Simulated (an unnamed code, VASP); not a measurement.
# Cross-check of Te2Mo between VASP and the unnamed code

One calculation is typed for both programs; each brings its own data sets. How far apart do they land? Of the first pair: The cell is taken from a series of runs on this material, whose earlier steps may have relaxed, scaled, displaced or heated it; both programs get it as it stands.

Method: plane waves, with VASP 6.6.1 beside it; PBEsol, in the unnamed code.

### Step 1. The starting structure

The cell holds 3 atoms: 1 Mo and 2 Te. Cell: a = 3.530 Å, b = 3.530 Å, c = 20.000 Å, α = 90.0°, β = 90.0°, γ = 120.0°. Vacuum lies along c.

Structure file:

```xyz
3
Lattice="3.5300 0.0000 0.0000 -1.7650 3.0571 0.0000 0.0000 0.0000 20.0000" Properties=species:S:1:pos:R:3
Mo    0.0000    0.0000   10.0000
Te    0.0000    2.0380   11.6560
Te    1.7650    1.0190    8.3440
```

### Step 2. VASP: single point, PBEsol, pair 1

A single point takes one fixed geometry, so differences don't come from the geometry; what else differs is listed under the comparison.

Lines of VASP's logs that name or quote its potential files are left out.

Input file INCAR:

```
SYSTEM = Te2Mo
PREC = Accurate
ENCUT = 400
EDIFF = 1E-06
NELM = 120
ISMEAR = 0
SIGMA = 0.1
LREAL = .FALSE.
ALGO = Normal
GGA = PS
NBANDS = 19
LASPH = .TRUE.
LORBIT = 11
LWAVE = .FALSE.
LCHARG = .FALSE.
ISIF = 2
LDIPOL = .TRUE.
IDIPOL = 3
DIPOL = 0.5 0.5 0.5
LVHAR = .TRUE.
GGA_COMPAT = .FALSE.
EFERMI = MIDGAP
NELMDL = -8
KPAR = 2
```

Input file POSCAR:

```
Te2Mo
1.0
    3.5300000000      0.0000000000      0.0000000000
   -1.7650000000      3.0570700000      0.0000000000
    0.0000000000      0.0000000000     20.0000000000
Mo Te
1 2
Direct
    0.0000000000      0.0000000000      0.5000000000
    0.3333330000      0.6666670000      0.5828000000
    0.6666670000      0.3333330000      0.4172000000
```

Input file KPOINTS:

```
Automatic mesh
0
Gamma
6 6 1
0 0 0
```

Potentials, in the order of the species: Mo_sv and Te (PBE family, release 64).

Started as:

```sh
> mpirun -np 2 vasp_std
```

Numbers of over 12 decimals in the logs are rounded to 6 here.

The log of the run:

```text
[banner, memory and clock lines left out]
running    2 mpi-ranks, on    1 nodes
 distrk:  each k-point on    1 cores,    2 groups
 distr:  one band on    1 cores,    1 groups

 POSCAR found type information on POSCAR MoTe
 POSCAR found :  2 types and       3 ions
|                                                                             |
|               ----> ADVICE to this user running VASP <----                  |
|                                                                             |
|     You enforced a specific xc type in the INCAR file but a different       |
|     [... a line on the potential file left out ...]
|     I HOPE YOU KNOW WHAT YOU ARE DOING!                                     |
|                                                                             |

 LDA part: xc-table for (Slater+PW92), standard interpolation
 POSCAR, INCAR and KPOINTS ok, starting setup
 FFT: planning ... GRIDC
 FFT: planning ... GRID_SOFT
 FFT: planning ... GRID
 WAVECAR not read
 entering main loop
       N       E                     dE             d eps       ncg     rms          rms(c)
DAV:   1     0.121012912300E+03    0.12101E+03   -0.11899E+04   378   0.863E+02
DAV:   2    -0.115350255554E+02   -0.13255E+03   -0.13030E+03   357   0.198E+02
DAV:   3    -0.192115048077E+02   -0.76765E+01   -0.75609E+01   366   0.426E+01
DAV:   4    -0.193638529442E+02   -0.15235E+00   -0.15218E+00   385   0.603E+00
DAV:   5    -0.193655104853E+02   -0.16575E-02   -0.16570E-02   352   0.669E-01
DAV:   6    -0.193655679675E+02   -0.57482E-04   -0.57480E-04   398   0.964E-02
DAV:   7    -0.193655685595E+02   -0.59194E-06   -0.59191E-06   362   0.928E-03
DAV:   8    -0.193655685821E+02   -0.22604E-07   -0.22671E-07   267   0.136E-03    0.186E+01
DAV:   9    -0.189195054105E+02    0.44606E+00   -0.29204E+00   281   0.106E+01    0.720E+00
DAV:  10    -0.188651174722E+02    0.54388E-01   -0.24263E+00   292   0.761E+00    0.434E+00
DAV:  11    -0.187191690479E+02    0.14595E+00   -0.73847E-01   286   0.469E+00    0.139E+00
DAV:  12    -0.187187758909E+02    0.39316E-03   -0.44843E-02   317   0.117E+00    0.683E-01
DAV:  13    -0.187167853804E+02    0.19905E-02   -0.12015E-02   295   0.735E-01    0.147E-01
DAV:  14    -0.187168826361E+02   -0.97256E-04   -0.51827E-04   331   0.136E-01    0.754E-02
[...]
DAV:  19    -0.187174681045E+02   -0.51333E-04   -0.60165E-06   297   0.909E-03    0.481E-03
DAV:  20    -0.187174856555E+02   -0.17551E-04   -0.12390E-06   255   0.432E-03    0.220E-03
DAV:  21    -0.187174950282E+02   -0.93726E-05   -0.85242E-07   274   0.264E-03    0.126E-03
DAV:  22    -0.187174986056E+02   -0.35774E-05   -0.54077E-07   261   0.163E-03    0.534E-04
DAV:  23    -0.187175074682E+02   -0.88626E-05   -0.24633E-07   209   0.131E-03    0.896E-04
DAV:  24    -0.187175097191E+02   -0.22509E-05   -0.51055E-08   226   0.570E-04    0.439E-04
DAV:  25    -0.187175113522E+02   -0.16331E-05   -0.84585E-08   214   0.706E-04    0.193E-04
DAV:  26    -0.187175115806E+02   -0.22843E-06   -0.91548E-09   216   0.265E-04
   1 F= -.18717512E+02 E0= -.18715712E+02  d E =-.359876E-02
```

Parts of OUTCAR (step 2):

```text
ion  position               nearest neighbor table
   1  0.000  0.000  0.500-   2 2.63   3 2.63   3 2.63   2 2.63   3 2.63   2 2.63
   2  0.333  0.667  0.583-   1 2.63   1 2.63   1 2.63
   3  0.667  0.333  0.417-   1 2.63   1 2.63   1 2.63

  LATTYP: Found a hexagonal cell.
 ALAT       =     3.5300000000
 C/A-ratio  =     5.6657223796

 Subroutine GETGRP returns: Found 12 space group operations
 (whereof 12 operations were pure point group operations)

The static configuration has the point symmetry D_3d.

 Found      7 irreducible k-points:

   k-points           NKPTS =      7   k-points in BZ     NKDIM =      7   number of bands    NBANDS=     19

   dimension x,y,z NGX =    24 NGY =   24 NGZ =  140
   dimension x,y,z NGXF=    48 NGYF=   48 NGZF=  280

   ENCUT  =  400.0 eV  29.40 Ry    5.42 a.u.   5.76  5.76 32.61*2*pi/ulx,y,z

   NELECT =      26.0000    total number of electrons

 k-points in reciprocal lattice and weights: Automatic mesh
   0.00000000  0.00000000  0.00000000       0.028
   0.16666667  0.00000000  0.00000000       0.167
   0.33333333  0.00000000  0.00000000       0.167
   0.50000000 -0.00000000  0.00000000       0.083
   0.16666667  0.16666667  0.00000000       0.167
   0.33333333  0.16666667  0.00000000       0.333
   0.33333333  0.33333333  0.00000000       0.056

 dipolmoment           0.000000      0.000000     -0.000000 electrons x Angstroem

 average (electrostatic) potential at core
       1 -81.6130       2 -94.4705       3 -94.4705

 E-fermi :   0.2561

 k-point     1 :       0.0000    0.0000    0.0000
  band No.  band energies     occupation
    ...
      9      -3.2880      2.00000
     10      -2.1760      2.00000
     11      -1.0401      2.00000
     12      -1.0401      2.00000
     13      -0.7405      2.00000
     14       1.2082      0.00000
     15       1.2082      0.00000
     16       3.9175      0.00000
     17       4.1121      0.00000
     18       4.2144      0.00000
    ...

 k-point     2 :       0.1667    0.0000    0.0000
  band No.  band energies     occupation
    ...
      9      -3.1307      2.00000
     10      -2.3851      2.00000
     11      -1.4891      2.00000
     12      -1.4297      2.00000
     13      -0.8962      2.00000
     14       0.7496      0.00000
     15       1.3895      0.00000
     16       2.5032      0.00000
     17       3.6844      0.00000
     18       4.3812      0.00000
    ...

 k-point     3 :       0.3333    0.0000    0.0000
  band No.  band energies     occupation
    ...
      9      -4.1507      2.00000
     10      -3.2247      2.00000
     11      -2.0403      2.00000
     12      -1.4587      2.00000
     13      -1.4134      2.00000
     14       0.8372      0.00000
     15       0.8535      0.00000
     16       2.8709      0.00000
     17       3.6219      0.00000
     18       4.9897      0.00000
    ...

  Total        2.7015087      2.7015093      7.1223959      0.0000000      0.0000000     -0.0000000
  in kB       20.0542703     20.0542746     52.8721057      0.0000000      0.0000000     -0.0000000
  external PRESSURE =      30.9935502 kB  Pullay stress =       0.0000000 kB

  energy-cutoff  :      400.00
  volume of cell :      215.83
      direct lattice vectors                 reciprocal lattice vectors
     3.530000000  0.000000000  0.000000000     0.283286119  0.163555300  0.000000000
    -1.765000000  3.057070000  0.000000000     0.000000000  0.327110599  0.000000000
     0.000000000  0.000000000 20.000000000     0.000000000  0.000000000  0.050000000

 POSITION                                       TOTAL-FORCE (eV/Angst)
 -----------------------------------------------------------------------------------
      0.00000      0.00000     10.00000        -0.000000      0.000000      0.000000
     -0.00000      2.03805     11.65600        -0.000000      0.000000      2.181978
      1.76500      1.01902      8.34400         0.000000     -0.000000     -2.181978
 -----------------------------------------------------------------------------------
    total drift:                               -0.000000     -0.000000      0.000000

  FREE ENERGIE OF THE ION-ELECTRON SYSTEM (eV)
  ---------------------------------------------------
  free  energy   TOTEN  =       -18.7175115806 eV

  energy  without entropy=      -18.7139128201  energy(sigma->0) =      -18.71571220

 vacuum level on the upper side and lower side of the slab         4.485         4.485

 total charge
# of ion       s       p       d       tot
------------------------------------------
    1        2.296   6.184   4.119  12.599
    2        1.386   2.013   0.078   3.477
    3        1.386   2.013   0.078   3.477
--------------------------------------------------
tot          5.068  10.209   4.275  19.552

[... 3 further parts left out ...]
```

This run has no spin polarisation, so a moment on Mo, if there is one, isn't seen. The gap is under twice the smearing width, so the edge states are partly filled and the run can't tell a small gap from a semimetal.

### Step 3. The unnamed code: single point, PBEsol, pair 1

The unnamed code runs on its PAW soft_1 files.

The same cell, functional, mesh and smearing now go to the unnamed code, which takes its cutoff from its data sets.

Input file input.yaml:

```yaml
crystal:
  lattice:
    - [3.53, 0.0, 0.0]
    - [-1.765, 3.05707, 0.0]
    - [0.0, 0.0, 20.0]
  atoms:
    - { symbol: Mo, position: [0.0, 0.0, 0.5] }
    - { symbol: Te, position: [0.333333, 0.666667, 0.5828] }
    - { symbol: Te, position: [0.666667, 0.333333, 0.4172] }
  periodic: [true, true, false]
kpoints:
  mp_grid: { grid: [6, 6, 1] }
hamiltonian:
  xc: pbesol
  pseudopotentials: { kind: paw, paw: { folder: soft_1 }, xc_functional: pbe }
scf:
  occupations: { method: gaussian, width: 0.1 }
output:
  forces: true
  stress: true
  eigenvalues: true
```

Started as:

```sh
> dft run input.yaml --threads 4 --pin off --max-ram 16384MiB --backend cpu --events-out ev --progress --plain --runs-dir out
```

The log of the run:

```text
Warning: crystal.periodic: the lattice vector that does not repeat stood 0.000° off the slab's normal, 20.000 Å along it as the deck builds it. The run solves the slab on a vector along the normal, 30.424 Å long, with every atom where it was (on the deck's vector they left 16.69 Å outside them, and the widest stretch free of ions among them is 1.66 Å). A fractional position that the run reports is one of the run's ce [...]
Warning: the atoms were moved onto the symmetric positions of the space group found under crystal.symmetry.tolerance 1.0e-5 (fractional; no operation is sought that the atoms, as they stand in a round, miss by more than twice it, and no atom is moved by as much as it), and the run uses the moved positions. Before a round's move an operation carried an atom to 3.53e-6 Å from where it should land, the largest such dist [...]
crystal.periodic: the lattice vector that does not repeat stood 0.000° off the slab's normal, 20.000 Å along it as the deck builds it. The run solves the slab on a vector along the normal, 30.424 Å long, with every atom where it was (on the deck's vector they left 16.69 Å outside them, and the widest stretch free of ions among them is 1.66 Å). A fractional position that the run reports is one of the run's cell, which [...]
Engine: dft, aarch64-unknown-linux-gnu
Pseudopotentials: kind: paw
Pseudopotential: Mo, paw, valence charge 14, recommended cutoff 420 eV (normal), soft_1/Mo.paw
Pseudopotential: Te, paw, valence charge 16, recommended cutoff 420 eV (normal), soft_1/Te.paw
Functional definition: PBEsol
  exchange = pbesol_x
  correlation = pbesol_c
Crystal: 3 atoms, lattice volume = 328.319 Å³
Basis set: ecut = 420 eV, 6371 PW (Γ), exchange–correlation on 48×48×432 points (8 copies of the dense FFT grid, shifted against one another)
Bands: 28, of which v1, the nominal top of the filled ones, is band 23 counted from 1 (22 counted from 0)
Symmetry: 12 space group operations
Space group: P-3m1 (ITA 164), of the structure as read, at distance tolerance 6.9e-5 Å
k-points: 7 of 36
Non-local potential: Mo, projectors of the file, l = 0: 3, l = 1: 2, l = 2: 2, l = 3: 1
Non-local potential: Te, projectors of the file, l = 0: 2, l = 1: 2, l = 2: 2, l = 3: 1
PAW form: soft (Blöchl's): semilocal exchange-correlation on the pseudo side does not see the compensation charge
PAW frozen core: Mo, regenerated for the run's functional, and the local potential with it (the file was generated under x = pbe(κ = 0.804, μ = 0.219515), c = pbe(β = 0.066725))
PAW frozen core: Te, regenerated for the run's functional, and the local potential with it (the file was generated under x = pbe(κ = 0.804, μ = 0.219515), c = pbe(β = 0.066725))
PAW one-centre angular grid: Mo, 590 points (default); XC on 64 Gauss nodes
PAW one-centre angular grid: Te, 590 points (default); XC on 64 Gauss nodes
Initial density: superposition of atomic densities (neutral atoms: chi_scale 0, normalization atom)
Initial wavefunctions: pseudopotential atomic-orbital guess
Functional: x = pbesol(κ = 0.804, μ = 0.123457), c = pbesol(β = 0.046)
SCF iter   1: F=—  HF=-18701.202285 eV  |F-HF|=—  |Δ(HF+E_count)|=         —  Δρ=2.20e-2  dr2=1.99e0  ethr=3.10e-3  ⟨swp⟩=15.1  Hψ=1511  notcnv=0
preconditioner: auto → Resta (q_TF=auto, 1.966 Å⁻¹)  ε∞=2.2  [insulator: Δε(μ)=0.398 eV  Ē_g=7.966 eV  σ=0.100 eV  W_gap=0.99  n_scr=18 (ndim 8)  ℏωp=8.7 eV  f_vac=0.749  D(μ)=0.04/eV (n_scr^D=0)  ε∞_Penn≈2.2  vacuum switching on, ρ_ref=4.6e-3 e/Å³]
SCF iter   2: F=—  HF=-18700.741140 eV  |F-HF|=—  |Δ(HF+E_count)|=   4.61e-1  Δρ=9.85e-3  dr2=1.02e0  ethr=3.10e-3  ⟨swp⟩=3.4  Hψ=442  notcnv=0  defer=2
preconditioner: auto → LDOS  [insulator: Δε(μ)=0.183 eV  Ē_g=7.609 eV  σ=0.100 eV  W_gap=0.80  n_scr=18 (ndim 8)  ℏωp=8.7 eV  f_vac=0.750  D(μ)=0.66/eV (n_scr^D=4)  ε∞_Penn≈2.3  β→1.0]
SCF iter   3: F=—  HF=-18700.659106 eV  |F-HF|=—  |Δ(HF+E_count)|=   8.20e-2  Δρ=5.89e-3  dr2=4.99e-1  ethr=2.21e-3  ⟨swp⟩=4.3  Hψ=379  notcnv=0  defer=2
SCF iter   4: F=—  HF=-18700.602313 eV  |F-HF|=—  |Δ(HF+E_count)|=   5.68e-2  Δρ=2.28e-3  dr2=5.52e-2  ethr=1.09e-3  ⟨swp⟩=3.0  Hψ=335  notcnv=0  defer=2
SCF iter   5: F=—  HF=-18700.598136 eV  |F-HF|=—  |Δ(HF+E_count)|=   4.18e-3  Δρ=4.73e-4  dr2=1.20e-3  ethr=1.20e-4  ⟨swp⟩=2.4  Hψ=309  notcnv=0  defer=2
SCF iter   6: F=—  HF=-18700.597946 eV  |F-HF|=—  |Δ(HF+E_count)|=   1.90e-4  Δρ=8.23e-5  dr2=4.58e-5  ethr=2.60e-6  ⟨swp⟩=4.4  Hψ=460  notcnv=0  defer=2
SCF iter   7: F=—  HF=-18700.598030 eV  |F-HF|=—  |Δ(HF+E_count)|=   8.38e-5  Δρ=3.27e-5  dr2=2.47e-6  ethr=9.95e-8  ⟨swp⟩=4.3  Hψ=501  notcnv=0  defer=2
SCF iter   8: F=—  HF=-18700.598030 eV  |F-HF|=—  |Δ(HF+E_count)|=   2.63e-8  Δρ=6.63e-6  dr2=2.54e-7  ethr=5.38e-9  ⟨swp⟩=4.0  Hψ=464  notcnv=0  defer=2
SCF iter   9: F=-18700.598030 eV  HF=-18700.598030 eV  |F-HF|=1.61e-8  |Δ(HF+E_count)|=   4.11e-8  Δρ=3.20e-6  dr2=3.09e-8  ethr=2.17e-10  ⟨swp⟩=15.6  Hψ=1327  notcnv=0
SCF 1 converged in 9 iterations: F = -18700.598030 eV  dr2 = 3.09e-8
  greatest PAW one-centre occupation: 0.999 electrons in one spin orbital (limit 2), on the Mo atom at site 0 (counted from 0), in its partial waves of l = 0
SCF converged after 9 iterations
Free energy (F): -18700.598030 eV
Harris-Foulkes:  -18700.598030 eV  (|F-HF|=1.61e-8)
Internal energy: -18700.594290 eV  (E = F + TS)
E sigma→0 (E₀):  -18700.596160 eV
Entropy (-TS):   -0.003740 eV (-1.247 meV/atom)
Fermi energy:    -4.206632 eV
--- Per-component energies (eV) ---
  E_band       = -1371.972577
  E_kinetic    = 774.962259
  E_local      = -108716.276882  (includes V_loc(G=0)·N_el)
  E_nonlocal   = 290.711978
  E_hartree    = 53831.215277
  E_xc         = -420.269996
  E_vxc        = -425.716646  (∫ρ·V_xc dr)
  E_paw        = -12344.583187  (= ΣΔE_a)
  E_vpaw       = -958.099433  (= ΣTr[D̂ρ^β])
  E_aug_tail   = 0.000222  (compensation charges beyond the density's cutoff)
  E_ewald      = 47882.687118
  E_core_change = 0.958922  (= ΣΔE_core)
  E_smearing   = -0.003740  (= −TS)
  E_closure    = 0.000000  (closes the sum)
  Σ components = -18700.598030   (vs F -18700.598030, Δ=0.00e0)
--- Forces (eV/Å), atoms counted from 1 ---
  atom   1  Mo    -0.00000000    -0.00000000     0.00000000
  atom   2  Te     0.00000000     0.00000000     2.14254972
  atom   3  Te    -0.00000000    -0.00000000    -2.14254972
  max |Σ_I F_I| component: 4.63e-18 eV/Å
--- 2D stress c σ (N/m, compression-positive) ---
        4.048697       0.000000       0.000000
        0.000000       4.048697       0.000000
        0.000000       0.000000       0.000000
  P = ½ c Tr σ = 4.0487 N/m
--- Band table (eV; the first three rows and the last of 7) ---
  k-point 0: bands = [... 19 lower, -6.6501, -5.5018, -5.5018, -5.2166, -3.2714, -3.2714, -0.5403, -0.4107, ... 1 higher]
  k-point 1: bands = [... 19 lower, -6.8520, -5.9510, -5.9101, -5.3702, -3.7256, -3.0896, -1.9758, -0.7984, ... 1 higher]
  k-point 2: bands = [... 19 lower, -7.6857, -6.5264, -5.9335, -5.8779, -3.6350, -3.6189, -1.6016, -0.8629, ... 1 higher]
  k-point 6: bands = [... 19 lower, -7.9511, -7.5716, -7.5716, -4.2857, -3.9957, -3.9957, -1.8048, -1.8048, ... 1 higher]
```

It took 4.8 s on 4 threads of Arm Neoverse V1, shared host; peak memory 0.67 GiB.

### Step 4. Side by side

Known differences besides the potentials themselves: the unnamed code cuts the interaction across the vacuum, VASP repeats the sheet with a dipole correction (LDIPOL); the data sets hold 46 valence electrons in the unnamed code (on its PAW soft_1 files) and 26 in VASP; the cutoff is 420 eV in the unnamed code and 400 eV in VASP; the unnamed code makes its cores anew for this functional, VASP keeps those of its PBE data sets. Total energies have different zeros and are not compared.

Forces (eV/Å; atoms numbered as in POSCAR):

| atom | unnamed code x, y, z | VASP x, y, z |
| --- | --- | --- |
| Mo1 | 0.000, 0.000, 0.000 | 0.000, 0.000, 0.000 |
| Te2 | 0.000, 0.000, 2.143 | 0.000, 0.000, 2.182 |
| Te3 | 0.000, 0.000, -2.143 | 0.000, 0.000, -2.182 |

The forces differ by 19 meV/Å r.m.s., which is 1.8 % of the r.m.s. force of 1.029 eV/Å (both taken over all components). Where the cell holds vacuum, a pressure given here is an average over it and none of the material.

### Step 5. The unnamed code: relaxation, PBEsol

The two programs are compared at the cell with which this relaxation starts, whose forces are those of its first step.

The structure compared here is the start of the unnamed-code relaxation; VASP solves that cell, so the two are compared at the walk's first step.

input.yaml, the sections that differ from step 3:

```yaml
crystal:
  lattice:
    - [3.3610107705, 0.0, 0.0]
    - [-1.6805053853, 2.9107207097, 0.0]
    - [0.0, 0.0, 30.424]
  atoms:
    - { symbol: Mo, position: [0.0, 0.0, 0.328687878] }
    - { symbol: Te, position: [0.3333333333, 0.6666666667, 0.3904830924] }
    - { symbol: Te, position: [0.6666666667, 0.3333333333, 0.2668926636] }
  periodic: [true, true, false]
kpoints:
  mp_grid: { grid: [15, 15, 1] }
scf:
  occupations: { method: methfessel_paxton, width: 0.2 }
relax:
  adjacent_minimum: "off"
  f_tol: 0.001
  max_steps: 60
# hamiltonian, output: as in step 3
```

The log of the run:

```text
[...]
--- Relaxed structure (4 steps of the walk, 3 accepted, 0 SCFs on fresh bases) ---
  F+E_penalty+E_count = -18700.95295599 eV   max|allowed force component| = 1.648e-4 eV/Å
  cell:  # Å, volume = 297.6369 Å³
    - [3.361011, 2.8867500388770236e-11, 0.0]
    - [-1.680505, 2.910721, 0.0]
    - [0.0, 0.0, 30.424]
  atoms:
    - { symbol: Mo, position: [0, 0, 0.328687878] }
    - { symbol: Te, position: [0.333333, 0.666667, 0.390967] }
    - { symbol: Te, position: [0.666667, 0.333333, 0.266409] }
[key lines of the parts left out:]
SCF converged after 5 iterations
Free energy (F): -18700.952956 eV
Fermi energy:    -4.257645 eV
P = ½ c Tr σ = 2.3264 N/m
```

The job ended after 17 s (4 threads of Arm Neoverse V1, shared host; peak memory 0.76 GiB).

[end of part 1 of 2]

[Lines on the potential files, build, host, timing and source positions are cut from VASP's logs without a mark.]

[Logs are printed without paths, hosts, clocks, repeated set-up lines and the standing remarks that a program may print on its own settings, such as how far it seeks lower states.]

[Hosts, paths, dates, database ids (printed as entryN), source tags and the programs' standing remarks are cut or masked in the printed files.]

[VASP runs that did not converge can be left out without a line of their own.]
